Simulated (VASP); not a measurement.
# TlHSe2 (P1) in VASP: single point with r2SCAN

Aim: the single point of TlHSe2 with r2SCAN.

Everything below comes from runs of VASP 6.6.1. Logs are shortened: lines on timing, memory, paths and dates and some standing lists are left out, and cuts for length are marked.

## Step 1: The crystal as given

The typed cell holds 4 atoms: a = 3.889 Å, b = 3.842 Å, c = 7.188 Å, α = 107.17°, β = 107.14°, γ = 61.84°.

The cell was built by a generator and needn't be a form met in nature.

## Step 2: Single point, r2SCAN

POSCAR

```
TlHSe2
1.0
    2.0095020000      3.3289770000     -0.0628360000
   -1.9632240000      3.3022580000     -0.0655960000
   -0.0105810000     -2.3405730000      6.7958710000
Se H Tl
2 1 1
Direct
    0.2358150000      0.2592740000      0.7283650000
    0.7924820000      0.7252730000      0.2936970000
    0.5225190000      0.4815530000      0.4920900000
    0.9895020000      0.0288550000      0.0152320000
```

INCAR.step1

```
SYSTEM = TlHSe2
PREC = Accurate ; ENCUT = 520
ISMEAR = -1 ; SIGMA = 0.1
LREAL = .False. ; LASPH = .True.
NELM = 100 ; NBANDS = 21
GGA = PE ; ALGO = Normal
EDIFF = 1E-4 ; LWAVE = .True.
LCHARG = .False.
```

INCAR.step2

```
SYSTEM = TlHSe2
PREC = Accurate ; ENCUT = 520
EDIFF = 1E-7 ; ISMEAR = -1
SIGMA = 0.1 ; LREAL = .False.
LASPH = .True. ; NELM = 100
ALGO = Normal ; ISIF = 2
LWAVE = .False. ; LCHARG = .False.
METAGGA = R2SCAN ; LMIXTAU = .True.
NBANDS = 21 ; ISTART = 1
```

KPOINTS

```
Automatic mesh
0
Gamma
  5 5 3
  0.5 0 0.5
```

Potentials or basis: VASP PAW PBE potentials, release 64 (Se, H, Tl_d).

Command:

```bash
> cat potpaw_PBE.64/Se/POTCAR potpaw_PBE.64/H/POTCAR potpaw_PBE.64/Tl_d/POTCAR > POTCAR
> cp INCAR.step1 INCAR
> mpirun -np 1 vasp_std > vasp.out
> cp INCAR.step2 INCAR
> mpirun -np 1 vasp_std > vasp.out
```

OUTCAR:

```text
SYSTEM = TlHSe2
   PREC = Accurate
   ENCUT = 520
   EDIFF = 1E-7
   ISMEAR = -1
   LREAL = .False.
   LASPH = .True.
   NELM = 100
   ISIF = 2
   METAGGA = R2SCAN
   ISTART = 1

 ion  position               nearest neighbor table
   1  0.236  0.259  0.728-   4 2.95   4 2.97   4 3.00
   2  0.792  0.725  0.294-   4 2.75   4 3.01   4 3.06
   3  0.523  0.482  0.492-
   4  0.990  0.029  0.015-   2 2.75   1 2.95   1 2.97   1 3.00   2 3.01   2 3.06

  LATTYP: Found a triclinic cell.
 ALAT       =     3.8889760243
 B/A-ratio  =     1.0215585757
 C/A-ratio  =     1.8482104449
 COS(alpha) =     0.0030052872
 COS(beta)  =     0.2947849743
 COS(gamma) =     0.5224514850

  Lattice vectors:

 A1 = (   2.0095020000,   3.3289770000,  -0.0628360000)
 A2 = (   3.9727260000,   0.0267190000,   0.0027600000)
 A3 = (   0.0105810000,   2.3405730000,  -6.7958710000)

Analysis of symmetry for initial positions (statically):
=====================================================================
 Subroutine PRICEL returns:
 Original cell was already a primitive cell.

 Routine SETGRP: Setting up the symmetry group for a
 triclinic supercell.

 Subroutine GETGRP returns: Found  1 space group operations
 (whereof  1 operations were pure point group operations)
 out of a pool of  2 trial point group operations.

The static configuration has the point symmetry C_1 .

Analysis of symmetry for dynamics (positions and initial velocities):
=====================================================================
 Subroutine PRICEL returns:
 Original cell was already a primitive cell.

 Routine SETGRP: Setting up the symmetry group for a
 triclinic supercell.

 Subroutine GETGRP returns: Found  1 space group operations
 (whereof  1 operations were pure point group operations)
 out of a pool of  2 trial point group operations.

The dynamic configuration has the point symmetry C_1 .

 Subroutine INISYM returns: Found  1 space group operations
 (whereof  1 operations are pure point group operations),
 and found     1 'primitive' translations

----------------------------------------------------------------------------------------

                                     Primitive cell

  volume of cell :      88.9141

  direct lattice vectors                    reciprocal lattice vectors
     2.009502000  3.328977000 -0.062836000     0.250670902  0.150060625  0.052072824
    -1.963224000  3.302258000 -0.065596000    -0.252785738  0.153582454  0.052501912
    -0.010581000 -2.340573000  6.795871000    -0.000122218  0.002869920  0.148136415

  length of vectors
     3.888976024  3.842324714  7.187646108     0.296758608  0.300407474  0.148164262

  position of ions in fractional coordinates (direct lattice)
     0.235815000  0.259274000  0.728365000
     0.792482000  0.725273000  0.293697000
     0.522519000  0.481553000  0.492090000
     0.989502000  0.028855000  0.015232000

  ion indices of the primitive-cell ions
   primitive index   ion index
                 1           1
                 2           2
                 3           3
                 4           4

----------------------------------------------------------------------------------------

 KPOINTS: Automatic mesh

Automatic generation of k-mesh.
 Grid dimensions read from file:
 generate k-points for:    5    5    3

 Generating k-lattice:

  Cartesian coordinates                     Fractional coordinates (reciprocal lattice)
     0.050134180  0.030012125  0.010414565     0.200000000  0.000000000 -0.000000000
    -0.050557148  0.030716491  0.010500382    -0.000000000  0.200000000 -0.000000000
    -0.000040739  0.000956640  0.049378805     0.000000000  0.000000000  0.333333333

  Length of vectors
     0.059351722  0.060081495  0.049388087

  Shift w.r.t. Gamma in fractional coordinates (k-lattice)
     0.500000000  0.000000000  0.500000000

 Subroutine IBZKPT returns following result:
 ===========================================

 Found     38 irreducible k-points:

 Following reciprocal coordinates:
            Coordinates               Weight
  0.100000 -0.000000  0.166667      2.000000
  0.300000 -0.000000  0.166667      2.000000
  0.500000 -0.000000  0.166667      2.000000
 -0.300000  0.000000  0.166667      2.000000
 -0.100000  0.000000  0.166667      2.000000
  0.100000  0.200000  0.166667      2.000000
[... 16 lines left out ...]
  0.500000 -0.200000  0.166667      2.000000
 -0.300000 -0.200000  0.166667      2.000000
 [... further k-points ...]
   k-points           NKPTS =     38   k-points in BZ     NKDIM =     38   number of bands    NBANDS=     21
   number of dos      NEDOS =    301   number of ions     NIONS =      4
   total plane-waves  NPLWV =  48600
   dimension x,y,z NGX =    30 NGY =   30 NGZ =   54
   dimension x,y,z NGXF=    60 NGYF=   60 NGZF=  108
   ions per type =               2   1   1
   NGX,Y,Z   is equivalent  to a cutoff of  12.82, 12.98, 12.49 a.u.
   NGXF,Y,Z  is equivalent  to a cutoff of  25.65, 25.96, 24.98 a.u.
 SYSTEM =  TlHSe2
   PREC   = accura    normal or accurate (medium, high low for compatibility)
   ISTART =      1    job   : 0-new  1-cont  2-samecut
   ICHARG =      0    charge: 1-file 2-atom 10-const
   ISPIN  =      1    spin polarized calculation?
   LNONCOLLINEAR =      F non collinear calculations
   LSORBIT =      F    spin-orbit coupling
   LASPH  =      T    aspherical Exc in radial PAW
   ENCUT  =  520.0 eV  38.22 Ry    6.18 a.u.   7.23  7.14 13.36*2*pi/ulx,y,z
   NELM   =    100;   NELMIN=  2; NELMDL=  0     # of ELM steps
   EDIFF  = 0.1E-06   stopping-criterion for ELM
   LREAL  =      F    real-space projection
   EDIFFG = 0.1E-05   stopping-criterion for IOM
   NSW    =      0    number of steps for IOM
   IBRION =     -1    ionic relax: 0-MD 1-quasi-New 2-CG
   NFREE  =      0    steps in history (QN), initial steepest desc. (CG)
   ISIF   =      2    stress and relaxation
   ISYM   =      2    0-nonsym 1-usesym 2-fastsym
   POTIM  = 0.5000    time-step for ionic-motion
   TEBEG  =    0.0;   TEEND  =   0.0 temperature during run
   PSTRESS=    0.0 pullay stress
   NELECT =      26.0000    total number of electrons
   NUPDOWN=      -1.0000    fix difference up-down
   EMIN   =  10.00;   EMAX   =-10.00  energy-range for DOS
   EFERMI =   0.00;   METHOD = LEGACY
   ISMEAR =    -1;   SIGMA  =   0.10  broadening in eV -4-tet -1-fermi 0-gaus
   EFERMI_NEDOS =   21; number of points for ismear=-14 and -15
   IALGO  =     38    algorithm
   IMIX   =      4    mixing-type and parameters
     AMIX     =   0.40;   BMIX     =  1.00
     AMIX_MAG =   1.60;   BMIX_MAG =  1.00
  volume/ion in A,a.u.               =      22.23       150.01
  Fermi-wavevector in a.u.,A,eV,Ry     =   1.086615  2.053404 16.064835  1.180732
  Thomas-Fermi vector in A             =   2.222756
   LORBIT       =      0    0 simple, 1 ext, 2 COOP (PROOUT), +10 PAW based schemes
   METAGGA = R2SCAN    functional components
   LHFCALC =     F    Hartree Fock is set to
   AEXX    =    0.0000 exact exchange contribution
   IVDW    =     0    specifies the selected vdW correction
   LEPSILON=     F    determine dielectric tensor
   LRPA    =     F    only Hartree local field effects (RPA)
 non-spin polarized calculation
  energy-cutoff  :      520.00
  volume of cell :       88.91
 maximum number of plane-waves:      2415
 NGX is ok and might be reduce to    30
   NGX = 15   NGY = 15   NGZ = 27

 number of electron      26.0000000 magnetization

 Free energy of the ion-electron system (eV)
  ---------------------------------------------------
  ext. energy  EPLUGINS =         0.00000000
  ---------------------------------------------------
  free energy    TOTEN  =       -83.04429484 eV

  energy without entropy =      -82.96860543  energy(sigma->0) =      -83.00645014

 E-fermi :   2.7203     XC(G=0):  -9.8859

 val. band max:        2.7078756191   @ k =   0.1000  -0.2000   0.1667
 cond. band min:       2.8001507136   @ k =  -0.3000   0.2000   0.5000
 fundamental gap:      0.0922750945
 Fermi energy:         2.7203026691

 k-point     1 :       0.1000   -0.0000    0.1667
  band No.  band energies     occupation
      1     -10.7051      2.00000
      2      -9.8844      2.00000
      3      -8.6299      2.00000
      4      -8.6008      2.00000
      5      -8.5499      2.00000
      6      -8.4838      2.00000
[... 13 lines left out ...]
     20      12.0274      0.00000
     21      12.7989      0.00000

 k-point     2 :       0.3000   -0.0000    0.1667
  band No.  band energies     occupation
      1     -10.3865      2.00000
      2      -9.7551      2.00000
      3      -8.6329      2.00000
      4      -8.5555      2.00000
      5      -8.4709      2.00000
      6      -8.4467      2.00000
[... 13 lines left out ...]
     20      12.6576      0.00000
     21      13.0812      0.00000

 k-point     3 :       0.5000   -0.0000    0.1667
  band No.  band energies     occupation
      1     -10.2658      2.00000
      2      -9.5659      2.00000
      3      -8.6491      2.00000
      4      -8.5515      2.00000
      5      -8.4441      2.00000
      6      -8.4001      2.00000
[... 13 lines left out ...]
     20      12.1665      0.00000
     21      13.6087      0.00000
[... 457 lines left out ...]
 k-point    23 :       0.5000   -0.2000    0.1667
  band No.  band energies     occupation
      1     -10.1400      2.00000
      2      -9.7691      2.00000
      3      -8.5746      2.00000
      4      -8.4801      2.00000
      5      -8.4540      2.00000
      6      -8.2933      2.00000
[... 13 lines left out ...]
     20      11.8327      0.00000
     21      12.7656      0.00000

 k-point    24 :      -0.3000   -0.2000    0.1667
  band No.  band energies     occupation
      1     -10.4052      2.00000
      2      -9.8357      2.00000
      3      -8.5790      2.00000
      4      -8.5596      2.00000
      5      -8.5034      2.00000
      6      -8.4469      2.00000
[... 13 lines left out ...]
     20      12.4312      0.00000
     21      12.7091      0.00000

 [... further k-points ...]

------------------------ aborting loop because EDIFF is reached ----------------------------------------

  FORCE on cell =-STRESS in cart. coord.  units (eV):
  Direction    XX          YY          ZZ          XY          YZ          ZX
  --------------------------------------------------------------------------------------
  -------------------------------------------------------------------------------------
  Total       -2.0113645     -1.7843458     -4.6871974     -0.3780043      0.4854809     -0.5166111
  in kB      -36.2435350    -32.1527989    -84.4603741     -6.8114019      8.7480639     -9.3090097
  external PRESSURE =     -50.9522360 kB  Pullay stress =       0.0000000 kB

 VOLUME and BASIS-vectors are now :
 -----------------------------------------------------------------------------
  energy-cutoff  :      520.00
  volume of cell :       88.91
      direct lattice vectors                 reciprocal lattice vectors
     2.009502000  3.328977000 -0.062836000     0.250670902  0.150060625  0.052072824
    -1.963224000  3.302258000 -0.065596000    -0.252785738  0.153582454  0.052501912
    -0.010581000 -2.340573000  6.795871000    -0.000122218  0.002869920  0.148136415

 POSITION                                       TOTAL-FORCE (eV/Angst)
 -----------------------------------------------------------------------------------
     -0.04285     -0.06358      4.91805        -0.242427     -0.039917      0.660089
      0.16551      4.34577      1.89856        -0.046062     -0.031439      0.055086
      0.09940      2.17789      3.27976         0.000713      0.193517     -0.278847
      1.93160      3.35366      0.03945         0.287776     -0.122161     -0.436328
 -----------------------------------------------------------------------------------
    total drift:                                0.000056     -0.000202      0.000076

  FREE ENERGIE OF THE ION-ELECTRON SYSTEM (eV)
  ---------------------------------------------------
  free  energy   TOTEN  =       -83.0442948402 eV

  energy  without entropy=      -82.9686054327  energy(sigma->0) =      -83.00645014
```

Wall time 2.9 min (1 thread of Intel Xeon 6975P-C (Granite Rapids), shared host); peak memory 0.26 GiB.

What came out:

```yaml
Free_energy: -83.0443 eV
Pressure: -5.1 GPa
Largest_force: 0.704 eV/Å
Band_gap_on_the_k_mesh: none (metal or under the smearing width)
```

Forces on the atoms (eV/Å):
```
Se  -0.242 -0.040  0.660
Se  -0.046 -0.031  0.055
H    0.001  0.194 -0.279
Tl   0.288 -0.122 -0.436
```

Stress tensor (GPa, compression positive):
```
-3.62 -0.68 -0.93
-0.68 -3.22  0.87
-0.93  0.87 -8.45
```

Caveat: the k mesh is coarse (spacing up to 0.38 Å⁻¹), so the values aren't converged; the PAW data sets were made with another functional, which shifts forces and pressure a little. The run has no spin-orbit coupling, so splittings on Tl are missing.
